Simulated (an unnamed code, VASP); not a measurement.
**Cross-check of PtSe2 between VASP and the unnamed code**

One calculation is typed for both programs; each brings its own data sets. How far apart do they land? The cell is generated by rule, not measured, and may not be a known phase. The cell is taken from a series of runs on this material, whose earlier steps may have relaxed, scaled, displaced or heated it; both programs get it as it stands.

Program: the unnamed code. Level of theory: plane waves, with VASP 6.6.1 beside it; PBEsol. Results are calculated unless marked as measured.

The structure was built from a prototype and need not be the compound's stable phase.

## Step 1: The structure

The structure is orthorhombic, space group Pnma (No. 62). The conventional cell has a = 8.766 Å, b = 4.383 Å, c = 6.198 Å, α = 90.00°, β = 90.00°, γ = 90.00°. Pt has 8 Se at 2.59 to 2.78 Å nearest. Nearest to Se lie 4 Pt at 2.62 to 2.78 Å. Nearest to Se lie 4 Pt at 2.59 to 2.75 Å. Farther neighbours and most contacts between anions are not listed.

Structure file:

```cif
data_structure
_symmetry_space_group_name_H-M 'P 1'
_symmetry_Int_Tables_number 1
_cell_length_a 4.3829
_cell_length_b 6.1983
_cell_length_c 8.7658
_cell_angle_alpha 90.000
_cell_angle_beta 90.000
_cell_angle_gamma 90.000
_cell_volume 238.14
loop_
_atom_site_label
_atom_site_type_symbol
_atom_site_fract_x
_atom_site_fract_y
_atom_site_fract_z
_atom_site_occupancy
Pt1 Pt 0.50000 0.49320 0.75000 1
Pt2 Pt 0.50000 0.50680 0.25000 1
Pt3 Pt 0.00000 0.99320 0.00000 1
Pt4 Pt 0.00000 0.00680 0.50000 1
Se5 Se 0.50000 0.76124 0.00448 1
Se6 Se 0.50000 0.73876 0.49552 1
Se7 Se 0.00000 0.23876 0.25448 1
Se8 Se 0.00000 0.26124 0.74552 1
Se9 Se 0.50000 0.26124 0.99552 1
Se10 Se 0.50000 0.23876 0.50448 1
Se11 Se 0.00000 0.73876 0.24552 1
Se12 Se 0.00000 0.76124 0.75448 1
```

## Step 2: VASP: single point, PBEsol, pair 1

A single point takes one fixed geometry, so differences don't come from the geometry; what else differs is listed under the comparison.

Lines of VASP's logs that name or quote its potential files are left out.

The input, INCAR:

```
SYSTEM = PtSe2
PREC = Accurate
ENCUT = 500
EDIFF = 1E-06
NELM = 120
ISMEAR = 1
SIGMA = 0.2
LREAL = .FALSE.
ALGO = Normal
GGA = PS
NBANDS = 56
LASPH = .TRUE.
LORBIT = 11
LWAVE = .FALSE.
LCHARG = .FALSE.
ISIF = 2
GGA_COMPAT = .FALSE.
KPAR = 2
```

The input, POSCAR:

```
PtSe2
1.0
    0.0000000000      3.0991644051      3.0991644051
   -6.1983288103      0.0000000000      0.0000000000
    0.0000000000     -6.1983288103      6.1983288103
Pt Se
4 8
Direct
    0.5000000000      0.4931960294      0.7500000000
    0.5000000000      0.5068039706      0.2500000000
    0.0000000000      0.9931960294      0.0000000000
    0.0000000000      0.0068039706      0.5000000000
    0.5000000000      0.7612442451      0.0044805122
    0.5000000000      0.7387557549      0.4955194878
    0.0000000000      0.2387557549      0.2544805122
    0.0000000000      0.2612442451      0.7455194878
    0.5000000000      0.2612442451      0.9955194878
    0.5000000000      0.2387557549      0.5044805122
    0.0000000000      0.7387557549      0.2455194878
    0.0000000000      0.7612442451      0.7544805122
```

The input, KPOINTS:

```
Automatic mesh
0
Gamma
8 6 4
0 0 0
```

PAW data sets: Pt and Se (PBE family, release 64).

Command:

```bash
mpirun -np 2 vasp_std
```

Numbers of over 12 decimals in the logs are rounded to 6 here.

Log:

```text
[banner, memory and clock lines left out]
running    2 mpi-ranks, on    1 nodes
 distrk:  each k-point on    1 cores,    2 groups
 distr:  one band on    1 cores,    1 groups

 POSCAR found type information on POSCAR PtSe
 POSCAR found :  2 types and      12 ions
|                                                                             |
|               ----> ADVICE to this user running VASP <----                  |
|                                                                             |
|     You enforced a specific xc type in the INCAR file but a different       |
|     [... a line on the potential file left out ...]
|     I HOPE YOU KNOW WHAT YOU ARE DOING!                                     |
|                                                                             |

 LDA part: xc-table for (Slater+PW92), standard interpolation
 POSCAR, INCAR and KPOINTS ok, starting setup
 FFT: planning ... GRIDC
 FFT: planning ... GRID_SOFT
 FFT: planning ... GRID
 WAVECAR not read
 entering main loop
       N       E                     dE             d eps       ncg     rms          rms(c)
DAV:   1     0.504408844636E+03    0.50441E+03   -0.39219E+04  6720   0.137E+03
DAV:   2    -0.205093567501E+02   -0.52492E+03   -0.50113E+03  7880   0.263E+02
DAV:   3    -0.593122544981E+02   -0.38803E+02   -0.37046E+02  8120   0.660E+01
DAV:   4    -0.602747827989E+02   -0.96253E+00   -0.94791E+00  7552   0.108E+01
DAV:   5    -0.602967660903E+02   -0.21983E-01   -0.21950E-01  7800   0.147E+00    0.257E+01
DAV:   6    -0.591286468983E+02    0.11681E+01   -0.15959E+01  7080   0.208E+01    0.191E+01
DAV:   7    -0.581933188005E+02    0.93533E+00   -0.41559E+00  6840   0.125E+01    0.846E+00
DAV:   8    -0.581105744883E+02    0.82744E-01   -0.46707E-01  7024   0.253E+00    0.179E+00
DAV:   9    -0.580861535708E+02    0.24421E-01   -0.54895E-02  7088   0.131E+00    0.553E-01
DAV:  10    -0.580861905322E+02   -0.36961E-04   -0.92293E-03  7176   0.323E-01    0.844E-02
DAV:  11    -0.580861762706E+02    0.14262E-04   -0.60782E-04  7376   0.129E-01    0.458E-02
DAV:  12    -0.580861735619E+02    0.27087E-05   -0.11807E-04  7176   0.591E-02    0.179E-02
DAV:  13    -0.580861734198E+02    0.14214E-06   -0.56149E-06  6904   0.109E-02
   1 F= -.58086173E+02 E0= -.58079844E+02  d E =-.189886E-01
```

Hardware: 2 MPI ranks of Intel Xeon Platinum 8375C at 2.90GHz (Ice Lake), shared host.

OUTCAR, selected parts (step 2):

```text
ion  position               nearest neighbor table
   1  0.500  0.493  0.750-   9 2.59   8 2.62   8 2.62  10 2.67   6 2.70  12 2.75  12 2.75   5 2.78

  LATTYP: Found a simple orthorhombic cell.
 ALAT       =     4.3828803337
 B/A-ratio  =     1.4142135624
 C/A-ratio  =     2.0000000000

 Subroutine GETGRP returns: Found  8 space group operations
 (whereof  2 operations were pure point group operations)

The static configuration has the point symmetry C_1h.
 The point group associated with its full space group is D_2h.

 Found     60 irreducible k-points:

   k-points           NKPTS =     60   k-points in BZ     NKDIM =     60   number of bands    NBANDS=     56

   dimension x,y,z NGX =    32 NGY =   48 NGZ =   64
   dimension x,y,z NGXF=    64 NGYF=   96 NGZF=  128

   ENCUT  =  500.0 eV  36.75 Ry    6.06 a.u.   7.99 11.30 15.98*2*pi/ulx,y,z

   NELECT =      88.0000    total number of electrons

 k-points in reciprocal lattice and weights: Automatic mesh
   0.00000000  0.00000000  0.00000000       0.005
   0.12500000  0.00000000  0.00000000       0.010
   0.25000000  0.00000000  0.00000000       0.010
   0.37500000  0.00000000  0.00000000       0.010
   0.50000000  0.00000000  0.00000000       0.005
   0.00000000  0.16666667  0.00000000       0.010
   0.12500000  0.16666667  0.00000000       0.021
   0.25000000  0.16666667  0.00000000       0.021
   0.37500000  0.16666667  0.00000000       0.021
[...]
0.37500000  0.50000000  0.50000000       0.010
   0.50000000  0.50000000  0.50000000       0.005

 average (electrostatic) potential at core
       1 -67.7090       2 -67.7090       3 -67.7090       4 -67.7090       5 -52.7427
       6 -52.5227       7 -52.5227       8 -52.7427       9 -52.5227      10 -52.7427
      11 -52.7427      12 -52.5227

 E-fermi :   7.2064

 k-point     1 :       0.0000    0.0000    0.0000
  band No.  band energies     occupation
    ...
     38       5.6357      2.00000
     39       5.6469      2.00000
     40       5.8502      2.00000
     41       5.8568      2.00000
     42       5.9532      2.00000
     43       7.2929      0.33844
     44       7.2944      0.32914
     45       7.3100      0.24053
     46       7.3530      0.05827
     47       7.3885     -0.02640
    ...

 k-point     2 :       0.1250    0.0000    0.0000
  band No.  band energies     occupation
    ...
     40       5.7467      2.00000
     41       6.0463      2.00000
     42       6.0879      2.00000
     43       6.9391      2.06763
     44       7.1991      1.06188
     45       7.3047      0.26920
     46       7.3582      0.04246
     47       7.4645     -0.06970
     48       7.5627     -0.03032
     49       8.0759     -0.00000
    ...

 k-point     3 :       0.2500    0.0000    0.0000
  band No.  band energies     occupation
    ...
     40       5.4394      2.00000
     41       6.3934      2.00000
     42       6.4475      2.00000
     43       6.9959      2.05952
     44       7.0466      1.97961
     45       7.3235      0.17336
     46       7.3949     -0.03610
     47       7.4402     -0.06988
     48       7.5060     -0.05547
     49       7.9717     -0.00000
    ...

  Total       -0.0397939      0.7235730      0.7235730      0.0000000      0.0354564      0.0000000
  in kB       -0.2677335      4.8682077      4.8682077      0.0000000      0.2385511      0.0000000
  external PRESSURE =       3.1562273 kB  Pullay stress =       0.0000000 kB

  energy-cutoff  :      500.00
  volume of cell :      238.14
      direct lattice vectors                 reciprocal lattice vectors
     0.000000000  3.099164405  3.099164405     0.000000000  0.161333810  0.161333810
    -6.198328810  0.000000000  0.000000000    -0.161333810  0.000000000  0.000000000
     0.000000000 -6.198328810  6.198328810     0.000000000 -0.080666905  0.080666905

 POSITION                                       TOTAL-FORCE (eV/Angst)
 -----------------------------------------------------------------------------------
     -3.05699     -3.09916      6.19833         0.059565      0.059176     -0.059176
     -3.14134     -0.00000      3.09916        -0.059565      0.059176     -0.059176
     -6.15616      0.00000      0.00000         0.059565     -0.059176      0.059176
     -0.04217     -3.09916      3.09916        -0.059565     -0.059176      0.059176
     -4.71844      1.52181      1.57735        -0.089352     -0.063544      0.063544
     -4.57905     -1.52181      4.62097         0.089177     -0.044113      0.044113
     -1.47989     -1.57735      1.57735         0.089177      0.044113     -0.044113
     -1.61928     -4.62097      4.62097        -0.089352      0.063544     -0.063544
     -1.61928     -4.62097      7.72014        -0.089177     -0.044113      0.044113
     -1.47989     -1.57735      4.67652         0.089352     -0.063544      0.063544
     -4.57905     -1.52181      1.52181         0.089352      0.063544     -0.063544
     -4.71844     -4.67652      4.67652        -0.089177      0.044113     -0.044113
 -----------------------------------------------------------------------------------
    total drift:                                0.000000     -0.000000      0.000000

  FREE ENERGIE OF THE ION-ELECTRON SYSTEM (eV)
  ---------------------------------------------------
  free  energy   TOTEN  =       -58.0861734198 eV

  energy  without entropy=      -58.0671848045  energy(sigma->0) =      -58.07984388

 total charge
# of ion       s       p       d       tot
------------------------------------------
    1        0.568   0.549   8.076   9.193
    2        0.568   0.549   8.076   9.193
    3        0.568   0.549   8.076   9.193
    4        0.568   0.549   8.076   9.193
    5        1.548   2.077   0.076   3.701
    6        1.541   2.100   0.067   3.707
    7        1.541   2.100   0.067   3.707
    8        1.548   2.077   0.076   3.701
    9        1.541   2.100   0.067   3.707
   10        1.548   2.077   0.076   3.701
   11        1.548   2.077   0.076   3.701
   12        1.541   2.100   0.067   3.707
--------------------------------------------------
tot         14.627  18.902  32.875  66.404

[... 3 further parts left out ...]
```

The run ends at a pressure of 0.32 GPa, with forces up to 0.13 eV/Å.

## Step 3: unnamed code: single point, PBEsol, pair 1

The unnamed code runs on its default PAW (the set named soft_2) files.

The same cell, functional, mesh and smearing now go to the unnamed code, which takes its cutoff from its data sets.

The input, input.yaml:

```yaml
crystal:
  lattice:
    - [0.0, 3.0991644051, 3.0991644051]
    - [-6.1983288103, 0.0, 0.0]
    - [0.0, -6.1983288103, 6.1983288103]
  atoms:
    - { symbol: Pt, position: [0.5, 0.4931960294, 0.75] }
    - { symbol: Pt, position: [0.5, 0.5068039706, 0.25] }
    - { symbol: Pt, position: [0.0, 0.9931960294, 0.0] }
    - { symbol: Pt, position: [0.0, 0.0068039706, 0.5] }
    - { symbol: Se, position: [0.5, 0.7612442451, 0.0044805122] }
    - { symbol: Se, position: [0.5, 0.7387557549, 0.4955194878] }
    - { symbol: Se, position: [0.0, 0.2387557549, 0.2544805122] }
    - { symbol: Se, position: [0.0, 0.2612442451, 0.7455194878] }
    - { symbol: Se, position: [0.5, 0.2612442451, -0.0044805122] }
    - { symbol: Se, position: [0.5, 0.2387557549, 0.5044805122] }
    - { symbol: Se, position: [0.0, 0.7387557549, 0.2455194878] }
    - { symbol: Se, position: [0.0, 0.7612442451, 0.7544805122] }
kpoints:
  mp_grid: { grid: [8, 6, 4] }
hamiltonian:
  xc: pbesol
scf:
  occupations: { method: methfessel_paxton, width: 0.2 }
output:
  forces: true
  stress: true
  eigenvalues: true
```

Command:

```bash
dft run input.yaml --threads 4 --pin off --max-ram 7168MiB --backend cpu --events-out ev --progress --plain --runs-dir out
```

Log:

```text
Engine: dft, aarch64-unknown-linux-gnu
Pseudopotentials: kind: paw
Pseudopotential: Pt, paw, valence charge 18, recommended cutoff 420 eV (normal), Pt.paw
Pseudopotential: Se, paw, valence charge 16, recommended cutoff 420 eV (normal), Se.paw
Functional definition: PBEsol
  exchange = pbesol_x
  correlation = pbesol_c
Crystal: 12 atoms, lattice volume = 238.135 Å³
Basis set: ecut = 420 eV, 4691 PW (Γ), exchange–correlation on 60×90×120 points (8 copies of the dense FFT grid, shifted against one another)
Bands: 120, of which v1, the nominal top of the filled ones, is band 100 counted from 1 (99 counted from 0)
Symmetry: 8 space group operations
Space group: Pnma (ITA 62), of the structure as read, at distance tolerance 6.2e-5 Å
k-points: 60 of 192
Non-local potential: Pt, projectors of the file, l = 0: 3, l = 1: 2, l = 2: 2, l = 3: 1
Non-local potential: Se, projectors of the file, l = 0: 2, l = 1: 2, l = 2: 3, l = 3: 1
PAW form: soft (Blöchl's): semilocal exchange-correlation on the pseudo side does not see the compensation charge
PAW frozen core: Pt, regenerated for the run's functional, and the local potential with it (the file was generated under x = pbe(κ = 0.804, μ = 0.219515), c = pbe(β = 0.066725))
PAW frozen core: Se, regenerated for the run's functional, and the local potential with it (the file was generated under x = pbe(κ = 0.804, μ = 0.219515), c = pbe(β = 0.066725))
PAW one-centre angular grid: Pt, 590 points (default); XC on 64 Gauss nodes
PAW one-centre angular grid: Se, 590 points (default); XC on 64 Gauss nodes
Initial density: superposition of atomic densities (neutral atoms: chi_scale 0, normalization atom), corrected by the library's trained network
Initial wavefunctions: pseudopotential atomic-orbital guess
Functional: x = pbesol(κ = 0.804, μ = 0.123457), c = pbesol(β = 0.046)
SCF iter   1: F=—  HF=-92928.346151 eV  |F-HF|=—  |Δ(HF+E_count)|=         —  Δρ=7.61e-3  dr2=1.34e-1  ethr=1.77e-3  ⟨swp⟩=6.0  Hψ=24865  notcnv=0  defer=12
preconditioner: auto → LDOS  [metal: Δε(μ)=0.005 eV  Ē_g=9.420 eV  σ=0.200 eV  W_gap=0.02  n_scr=76 (ndim 8)  ℏωp=22.6 eV  f_vac=0.065  D(μ)=14.54/eV (n_scr^D=142)  β→1.0]
SCF iter   2: F=—  HF=-92928.318659 eV  |F-HF|=—  |Δ(HF+E_count)|=   2.75e-2  S|Δr|=    0.00e0  Δρ=2.54e-3  dr2=2.11e-2  ethr=6.70e-5  ⟨swp⟩=2.3  Hψ=13291  notcnv=0  defer=38
SCF iter   3: F=—  HF=-92928.312756 eV  |F-HF|=—  |Δ(HF+E_count)|=   5.90e-3  S|Δr|=    0.00e0  Δρ=1.24e-3  dr2=5.97e-3  ethr=1.05e-5  ⟨swp⟩=2.0  Hψ=12068  notcnv=0  defer=38
SCF iter   4: F=—  HF=-92928.311212 eV  |F-HF|=—  |Δ(HF+E_count)|=   1.54e-3  S|Δr|=    0.00e0  Δρ=8.11e-4  dr2=2.27e-3  ethr=2.99e-6  ⟨swp⟩=2.0  Hψ=11778  notcnv=0  defer=38
SCF iter   5: F=—  HF=-92928.310812 eV  |F-HF|=—  |Δ(HF+E_count)|=   4.00e-4  S|Δr|=    0.00e0  Δρ=2.47e-4  dr2=2.37e-4  ethr=1.13e-6  ⟨swp⟩=2.0  Hψ=8206  notcnv=0  defer=38
SCF iter   6: F=—  HF=-92928.310777 eV  |F-HF|=—  |Δ(HF+E_count)|=   3.56e-5  S|Δr|=    0.00e0  Δρ=8.27e-5  dr2=2.84e-5  ethr=1.18e-7  ⟨swp⟩=2.0  Hψ=8914  notcnv=0  defer=38
SCF iter   7: F=—  HF=-92928.310547 eV  |F-HF|=—  |Δ(HF+E_count)|=   2.30e-4  S|Δr|=    0.00e0  Δρ=3.17e-5  dr2=3.07e-6  ethr=1.42e-8  ⟨swp⟩=2.0  Hψ=8978  notcnv=0  defer=38
SCF iter   8: F=—  HF=-92928.310547 eV  |F-HF|=—  |Δ(HF+E_count)|=   1.75e-7  S|Δr|=    0.00e0  Δρ=7.07e-6  dr2=1.61e-7  ethr=1.53e-9  ⟨swp⟩=2.0  Hψ=9241  notcnv=0  defer=38
SCF iter   9: F=-92928.310547 eV  HF=-92928.310547 eV  |F-HF|=3.20e-10  |Δ(HF+E_count)|=   3.02e-8  S|Δr|=    0.00e0  Δρ=2.41e-6  dr2=1.56e-8  ethr=5.00e-11  ⟨swp⟩=9.3  Hψ=28750  notcnv=0
SCF 1 converged in 9 iterations: F = -92928.310547 eV  dr2 = 1.56e-8
  greatest PAW one-centre occupation: 1.000 electrons in one spin orbital (limit 2), on the Se atom at site 10 (counted from 0), in its partial waves of l = 2
SCF converged after 9 iterations
Stability not checked: this state was not tested for a lower state beside it, because cold or Methfessel-Paxton smearing, or corrected tetrahedra, fill the levels in a way that the test cannot read (fill_not_monotonic; see scf.lower_state_search)
Free energy (F): -92928.310547 eV
Harris-Foulkes:  -92928.310547 eV  (|F-HF|=3.20e-10)
Internal energy: -92928.292079 eV  (E = F + TS)
E sigma→0 (E₀):  -92928.305930 eV
Entropy (-TS):   -0.018468 eV (-1.539 meV/atom)
Fermi energy:    14.137796 eV
Step filling:    the computed levels leave a gap of 0.0036 eV = 0.0 smearing widths at the electron count; against every level under it full and every level over it empty, smearing changes F+E_penalty+E_count by -11.498 meV and its σ→0 estimate by -6.881 meV
--- Per-component energies (eV) ---
  E_band       = -3754.405510
  E_kinetic    = 3490.526355
  E_local      = -25620.726979  (includes V_loc(G=0)·N_el)
  E_nonlocal   = -3912.412523
  E_hartree    = 11857.957436
  E_xc         = -1865.355031
  E_vxc        = -1990.661931  (∫ρ·V_xc dr)
  E_paw        = -52215.838620  (= ΣΔE_a)
  E_vpaw       = 562.960596  (= ΣTr[D̂ρ^β])
  E_aug_tail   = -0.003906  (compensation charges beyond the density's cutoff)
  E_ewald      = -24671.654341
  E_core_change = 9.215528  (= ΣΔE_core)
  E_smearing   = -0.018468  (= −TS)
  E_closure    = 0.000000  (closes the sum)
  Σ components = -92928.310547   (vs F -92928.310547, Δ=0.00e0)
--- Forces (eV/Å), atoms counted from 1 ---
  atom   1  Pt     0.06817501     0.05765227    -0.05765227
  atom   2  Pt    -0.06817501     0.05765227    -0.05765227
  atom   3  Pt     0.06817501    -0.05765227     0.05765227
  atom   4  Pt    -0.06817501    -0.05765227     0.05765227
  atom   5  Se    -0.09386034    -0.06572407     0.06572407
  atom   6  Se     0.09411838    -0.04078311     0.04078311
  atom   7  Se     0.09411838     0.04078311    -0.04078311
  atom   8  Se    -0.09386034     0.06572407    -0.06572407
  atom   9  Se    -0.09411838    -0.04078311     0.04078311
  atom  10  Se     0.09386034    -0.06572407     0.06572407
  atom  11  Se     0.09386034     0.06572407    -0.06572407
  atom  12  Se    -0.09411838     0.04078311    -0.04078311
  max |Σ_I F_I| component: 4.16e-17 eV/Å
--- Stress (GPa, compression-positive) ---
       -0.072717      -0.000000       0.000000
       -0.000000       0.439975       0.024278
        0.000000       0.024278       0.439975
  P = ⅓ Tr σ = 0.2691 GPa (2.691 kbar)
--- Band table (eV; the first three rows and the last of 60) ---
  k-point 0: bands = [... 96 lower, 12.7836, 12.8810, 14.2275, 14.2294, 14.2448, 14.2860, 14.3211, 14.7380, ... 16 higher]
  k-point 1: bands = [... 96 lower, 12.6821, 12.9418, 13.9675, 14.1475, 14.2124, 14.2178, 14.4671, 14.4891, ... 16 higher]
  k-point 2: bands = [... 96 lower, 13.1840, 13.1840, 13.6083, 13.6083, 14.2008, 14.2008, 14.2202, 14.2202, ... 16 higher]
  k-point 59: bands = [... 96 lower, 12.5408, 12.5408, 12.5408, 12.5408, 14.3295, 14.3295, 14.3295, 14.3295, ... 16 higher]
```

Wall time 29 s (4 threads of Arm Neoverse V1, shared host); peak memory 1.6 GiB.

In the SCF lines HF is the Harris–Foulkes energy and dr2 the Hartree energy of the density residual, in eV; the loop may stop once dr2 is under the threshold and the program's other checks hold. Hψ counts applications of the Hamiltonian.

The run ends at a pressure of 0.27 GPa, with forces up to 0.13 eV/Å.

## Step 4: Side by side

Known differences besides the potentials themselves: the data sets hold 200 valence electrons in the unnamed code (on its default PAW (the set named soft_2) files) and 88 in VASP; the cutoff is 420 eV in the unnamed code and 500 eV in VASP; the unnamed code makes its cores anew for this functional, VASP keeps those of its PBE data sets. Total energies have different zeros and are not compared.

Compared:

```csv
quantity,unnamed code,VASP,difference
pressure (GPa),0.27,0.32,-0.05
```

Forces on 10 of the 12 atoms, those with the largest forces and the largest differences (eV/Å; atoms numbered as in POSCAR):

```
atom        unnamed x, y, z           VASP x, y, z
 Pt1   0.068, 0.058, -0.058   0.060, 0.059, -0.059
 Pt2  -0.068, 0.058, -0.058  -0.060, 0.059, -0.059
 Pt3   0.068, -0.058, 0.058   0.060, -0.059, 0.059
 Se5  -0.094, -0.066, 0.066  -0.089, -0.064, 0.064
 Se6   0.094, -0.041, 0.041   0.089, -0.044, 0.044
 Se7   0.094, 0.041, -0.041   0.089, 0.044, -0.044
 Se8  -0.094, 0.066, -0.066  -0.089, 0.064, -0.064
Se10   0.094, -0.066, 0.066   0.089, -0.064, 0.064
Se11   0.094, 0.066, -0.066   0.089, 0.064, -0.064
Se12  -0.094, 0.041, -0.041  -0.089, 0.044, -0.044
```

The forces differ by 4.2 meV/Å r.m.s., which is 6.3 % of the r.m.s. force of 0.065 eV/Å (both taken over all components).

[end of part 1 of 2]

[Lines on the potential files, build, host, timing and source positions are cut from VASP's logs without a mark.]

[Logs are printed without paths, hosts, clocks, repeated set-up lines and the standing remarks that a program may print on its own settings, such as how far it seeks lower states.]

[Hosts, paths, dates, database ids (printed as entryN), source tags and the programs' standing remarks are cut or masked in the printed files.]

[VASP runs that did not converge can be left out without a line of their own.]
